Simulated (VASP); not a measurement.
# Cd: surface energy and work function by face, part 4 of 5

How do surface energy, work function and relaxation of Cd depend on the face?

VASP 6.6.1; r2SCAN; plane waves and PAW (Cd).

So far. Step 4 (Surface relaxation, 8 atoms): The run ended after 4 ionic steps, 0.002 eV below its first step, once the forces on the free atoms met EDIFFG = -0.03. Step 5 (Vacuum level and density of states, 8 atoms, face …): The vacuum level lies 3.83 eV above the Fermi level at the upper face; both faces agree, as the slab has next to no dipole.

### Step 7. Going on with the relaxation

The relaxation goes on from its last finished geometry.

File INCAR:

```
SYSTEM = Cd
PREC = Normal
ENCUT = 320
EDIFF = 1E-05
NELM = 120
ISMEAR = 1
SIGMA = 0.15
LREAL = .FALSE.
ALGO = Normal
METAGGA = R2SCAN
LASPH = .TRUE.
NBANDS = 89
LORBIT = 11
LWAVE = .FALSE.
LCHARG = .FALSE.
KPAR = 4
IBRION = 2
NSW = 40
ISIF = 2
EDIFFG = -0.03
POTIM = 0.25
MAXMIX = 40
```

File POSCAR:

```
Cd
1.0
    2.9590093216      0.0000000000      0.0000000000
    0.0000000000      5.7563678875      0.0000000000
    0.0000000000      0.0000000000     28.6670786269
Cd
12
Direct
    0.0000000000      0.0000000000      0.2693982094
    0.5000000000      0.0000000000      0.3610629410
    0.5000000000      0.5000000000      0.2660231185
    0.0000000000      0.0000000000      0.4505685219
    0.0000000000      0.5000000000      0.3645157667
    0.5000000000      0.0000000000      0.5404963550
    0.5000000000      0.5000000000      0.4595036450
    0.0000000000      0.0000000000      0.6354842333
    0.0000000000      0.5000000000      0.5494314781
    0.5000000000      0.0000000000      0.7339768815
    0.5000000000      0.5000000000      0.6389370590
    0.0000000000      0.5000000000      0.7306017906
```

File KPOINTS:

```
Automatic mesh
0
Gamma
10 5 1
0 0 0
```

PAW data sets: Cd (PBE family, release 64).

Launch:

```sh
$ mpirun -np 4 vasp_std
```

Log:

```text
[... set-up lines as in an earlier step ...]
 entering main loop
       N       E                     dE             d eps       ncg     rms          rms(c)
DAV:   1     0.551187425591E+03    0.55119E+03   -0.57560E+04  3684   0.102E+03
DAV:   2    -0.256046976379E+03   -0.80723E+03   -0.78768E+03  3424   0.331E+02
DAV:   3    -0.283234342518E+03   -0.27187E+02   -0.26929E+02  3591   0.667E+01
DAV:   4    -0.283404354965E+03   -0.17001E+00   -0.16964E+00  3464   0.448E+00
DAV:   5    -0.283407659506E+03   -0.33045E-02   -0.33044E-02  3775   0.483E-01    0.101E+01
DAV:   6    -0.240078158308E+03    0.43330E+02   -0.31092E+01  3361   0.328E+01    0.159E+01
DAV:   7    -0.240005891291E+03    0.72267E-01   -0.34982E-01  3380   0.313E+00    0.135E+01
DAV:   8    -0.240074865701E+03   -0.68974E-01   -0.10919E+00  3468   0.741E+00    0.418E+00
DAV:   9    -0.240090363944E+03   -0.15498E-01   -0.30448E-01  3437   0.517E+00    0.966E-01
DAV:  10    -0.240096456639E+03   -0.60927E-02   -0.49045E-02  3448   0.182E+00    0.930E-01
DAV:  11    -0.240091121592E+03    0.53350E-02   -0.41344E-02  3402   0.190E+00    0.192E-01
DAV:  12    -0.240091760620E+03   -0.63903E-03   -0.95692E-03  3408   0.629E-01    0.156E-01
DAV:  13    -0.240091982713E+03   -0.22209E-03   -0.54393E-04  3348   0.116E-01    0.999E-02
DAV:  14    -0.240091865962E+03    0.11675E-03   -0.29959E-04  3321   0.100E-01    0.375E-02
DAV:  15    -0.240091845406E+03    0.20555E-04   -0.54957E-05  3263   0.351E-02    0.267E-02
DAV:  16    -0.240091833522E+03    0.11884E-04   -0.84413E-06  2093   0.165E-02    0.201E-02
DAV:  17    -0.240091811841E+03    0.21681E-04   -0.35198E-06  2010   0.108E-02    0.747E-03
DAV:  18    -0.240091808868E+03    0.29729E-05   -0.16914E-06  1973   0.760E-03
   1 F= -.24009181E+03 E0= -.24009154E+03  d E =-.240092E+03
 curvature:   0.00 expect dE= 0.000E+00 dE for cont linesearch  0.000E+00
 trial: gam= 0.00000 g(F)=  0.335E-02 g(S)=  0.000E+00 ort = 0.000E+00 (trialstep = 0.100E+01)
 search vector abs. value=  0.335E-02
 bond charge predicted
       N       E                     dE             d eps       ncg     rms          rms(c)
DAV:   1    -0.240092851632E+03   -0.10398E-02   -0.83154E-01  3218   0.308E+00    0.875E-02
DAV:   2    -0.240095119057E+03   -0.22674E-02   -0.59601E-03  3402   0.278E-01    0.838E-02
DAV:   3    -0.240095116202E+03    0.28543E-05   -0.30506E-04  3296   0.821E-02    0.264E-02
DAV:   4    -0.240095265653E+03   -0.14945E-03   -0.23254E-05  2273   0.249E-02    0.204E-02
DAV:   5    -0.240095177828E+03    0.87825E-04   -0.29151E-05  2428   0.302E-02    0.113E-02
DAV:   6    -0.240095199686E+03   -0.21858E-04   -0.96858E-06  1932   0.206E-02    0.804E-03
DAV:   7    -0.240095189022E+03    0.10663E-04   -0.25897E-06  1906   0.987E-03    0.346E-03
DAV:   8    -0.240095227270E+03   -0.38247E-04   -0.69474E-07  1945   0.414E-03    0.984E-04
DAV:   9    -0.240095226344E+03    0.92535E-06   -0.13621E-06  1915   0.662E-03
   2 F= -.24009523E+03 E0= -.24009496E+03  d E =-.341748E-02
[... from here on, the cycles between the ionic steps are left out ...]
   3 F= -.24010340E+03 E0= -.24010313E+03  d E =-.115897E-01
   4 F= -.24011429E+03 E0= -.24011404E+03  d E =-.224834E-01
   5 F= -.24011303E+03 E0= -.24011290E+03  d E =-.212258E-01
   6 F= -.24011748E+03 E0= -.24011728E+03  d E =-.256680E-01
   7 F= -.24012431E+03 E0= -.24012411E+03  d E =-.683640E-02
   8 F= -.24013570E+03 E0= -.24013555E+03  d E =-.182240E-01
   9 F= -.24013595E+03 E0= -.24013581E+03  d E =-.184686E-01
  10 F= -.24013906E+03 E0= -.24013893E+03  d E =-.311810E-02
  11 F= -.24013955E+03 E0= -.24013942E+03  d E =-.360634E-02
 curvature:  -7.80 expect dE=-0.117E-02 dE for cont linesearch -0.868E-06
 trial: gam=-0.09003 g(F)=  0.151E-03 g(S)=  0.000E+00 ort =-0.136E-04 (trialstep = 0.573E+01)
 search vector abs. value=  0.167E-03
 bond charge predicted
       N       E                     dE             d eps       ncg     rms          rms(c)
DAV:   1    -0.240136421805E+03    0.31204E-02   -0.13581E+00  3206   0.394E+00    0.116E-01
DAV:   2    -0.240140198141E+03   -0.37763E-02   -0.79197E-03  3324   0.329E-01    0.314E-02
DAV:   3    -0.240140202391E+03   -0.42503E-05   -0.16193E-04  3321   0.472E-02    0.124E-02
DAV:   4    -0.240140200981E+03    0.14095E-05   -0.10468E-05  2194   0.143E-02
  12 F= -.24014020E+03 E0= -.24014005E+03  d E =-.649196E-03
 trial-energy change:   -0.000649  1 .order   -0.000576   -0.000870   -0.000281
 step:   7.1455(harm=  8.4641)  dis= 0.00794  next Energy=  -240.140237 (dE=-0.685E-03)
 reached required accuracy - stopping structural energy minimisation
```

It took 15 min on 4 MPI ranks of Intel Xeon 6975P-C (Granite Rapids), shared host; peak memory 1.6 GiB.

OUTCAR, selected parts (step 7):

```text
   k-points           NKPTS =     18   k-points in BZ     NKDIM =     18   number of bands    NBANDS=     89

   ENCUT  =  320.0 eV  23.52 Ry    4.85 a.u.   4.32  8.40 41.81*2*pi/ulx,y,z

   NELECT =     144.0000    total number of electrons

 E-fermi :  -0.4017

 k-point     1 :       0.0000    0.0000    0.0000
  band No.  band energies     occupation
    ...
     72      -2.1045      2.00000
     73      -1.7455      2.00000
     74      -1.6621      2.00000
     75      -0.7694      2.00287
     76      -0.6378      2.04855
     77       0.1918     -0.00000
     78       0.2165     -0.00000
     79       1.1884     -0.00000
     80       1.1905     -0.00000
     81       1.8903     -0.00000
    ...

  Total       -3.4285971     -5.8404219     -0.4828958      0.0000000      0.0000000      0.0000000
  in kB      -11.2499015    -19.1635732     -1.5844762      0.0000000      0.0000000      0.0000000
  external PRESSURE =     -10.6659836 kB  Pullay stress =       0.0000000 kB

 POSITION                                       TOTAL-FORCE (eV/Angst)
 -----------------------------------------------------------------------------------
      0.00000      0.00000      7.63428         0.000000      0.000000      0.005461
      1.47950      0.00000     10.35187         0.000000      0.000000      0.014647
      1.47950      2.87818      7.72095         0.000000      0.000000      0.009435
      0.00000      0.00000     12.99768         0.000000      0.000000     -0.011506
      0.00000      2.87818     10.42803         0.000000      0.000000      0.001474
      1.47950      0.00000     15.62195         0.000000      0.000000     -0.016462
      1.47950      2.87818     13.04513         0.000000      0.000000      0.016462
      0.00000      0.00000     18.23905         0.000000      0.000000     -0.001474
      0.00000      2.87818     15.66940         0.000000      0.000000      0.011506
      1.47950      0.00000     20.94613         0.000000      0.000000     -0.009435
      1.47950      2.87818     18.31521         0.000000      0.000000     -0.014647
      0.00000      2.87818     21.03280         0.000000      0.000000     -0.005461
 -----------------------------------------------------------------------------------
    total drift:                                0.000000      0.000000      0.000000

  FREE ENERGIE OF THE ION-ELECTRON SYSTEM (eV)
  ---------------------------------------------------
  free  energy   TOTEN  =      -240.1402009814 eV

  energy  without entropy=     -240.1397611469  energy(sigma->0) =     -240.14005437

[... 1 part as in an earlier step ...]

[... 15 further parts left out ...]
```

CONTCAR:

```
Cd
   1.00000000000000
     2.9590093216000000    0.0000000000000000    0.0000000000000000
     0.0000000000000000    5.7563678874999997    0.0000000000000000
     0.0000000000000000    0.0000000000000000   28.6670786269000004
  Cd
    12
Direct
     0.0000000000000000    0.0000000000000000    0.2663083087968675
     0.5000000000000000    0.0000000000000000    0.3611065825025782
     0.5000000000000000    0.5000000000000000    0.2693316660192674
     0.0000000000000000    0.0000000000000000    0.4534009185090128
     0.0000000000000000    0.5000000000000000    0.3637631870011079
     0.5000000000000000    0.0000000000000000    0.5449438115634995
     0.5000000000000000    0.5000000000000000    0.4550561884365005
     0.0000000000000000    0.0000000000000000    0.6362368129988921
     0.0000000000000000    0.5000000000000000    0.5465990814909872
     0.5000000000000000    0.0000000000000000    0.7306683339807325
     0.5000000000000000    0.5000000000000000    0.6388934174974218
     0.0000000000000000    0.5000000000000000    0.7336916912031324
```

The run keeps the 8 symmetry operations of its start, so it cannot find a distortion of lower symmetry.

Step by step:

```
step  energy less that of the first step (eV)  largest force (eV/Å)
   1                                   0.0000                0.2241
   2                                  -0.0034                0.2064
   3                                  -0.0116                0.1557
   4                                  -0.0225                0.1294
   5                                  -0.0212                0.2190
   6                                  -0.0257                0.1717
   7                                  -0.0325                0.1218
   8                                  -0.0439                0.0756
   9                                  -0.0441                0.0904
  10                                  -0.0473                0.0540
  11                                  -0.0477                0.0432
  12                                  -0.0484                0.0165
```

The atoms that moved most (Å):

```
atom     dx     dy      dz  length
 Cd7  0.000  0.000  -0.127   0.127
 Cd6  0.000  0.000   0.127   0.127
 Cd3  0.000  0.000   0.095   0.095
Cd10  0.000  0.000  -0.095   0.095
Cd12  0.000  0.000   0.089   0.089
 Cd1  0.000  0.000  -0.089   0.089
 Cd9  0.000  0.000  -0.081   0.081
 Cd4  0.000  0.000   0.081   0.081
```

Final coordinates:

```xyz
12
Lattice="2.9590 0.0000 0.0000 0.0000 5.7564 0.0000 0.0000 0.0000 28.6671" Properties=species:S:1:pos:R:3
Cd    0.0000    0.0000    7.6343
Cd    1.4795    0.0000   10.3519
Cd    1.4795    2.8782    7.7210
Cd    0.0000    0.0000   12.9977
Cd    0.0000    2.8782   10.4280
Cd    1.4795    0.0000   15.6219
Cd    1.4795    2.8782   13.0451
Cd    0.0000    0.0000   18.2391
Cd    0.0000    2.8782   15.6694
Cd    1.4795    0.0000   20.9461
Cd    1.4795    2.8782   18.3152
Cd    0.0000    2.8782   21.0328
```

Numbers from this step:

```
electronic cycles       : 92
electrons               : 144
free energy (TOTEN)     : -240.1402 eV
energy at zero smearing : -240.1401 eV
Fermi energy            : -0.4017 eV
```

The run ended after 12 ionic steps, 0.048 eV below its first step, once the forces on the free atoms met EDIFFG = -0.03.

[end of part 4 of 5]

[Lines on the potential files, build, host, timing and source positions are cut from VASP's logs without a mark.]

[Logs are printed without paths, hosts, clocks, repeated set-up lines and the standing remarks that a program may print on its own settings, such as how far it seeks lower states.]

[Hosts, paths, dates, database ids (printed as entryN), source tags and the programs' standing remarks are cut or masked in the printed files.]

[Runs that stopped without an error message from VASP are left out.]

[In band tables of VASP the shares of atoms and orbitals are scaled to a sum of 1 inside the atoms' spheres.]
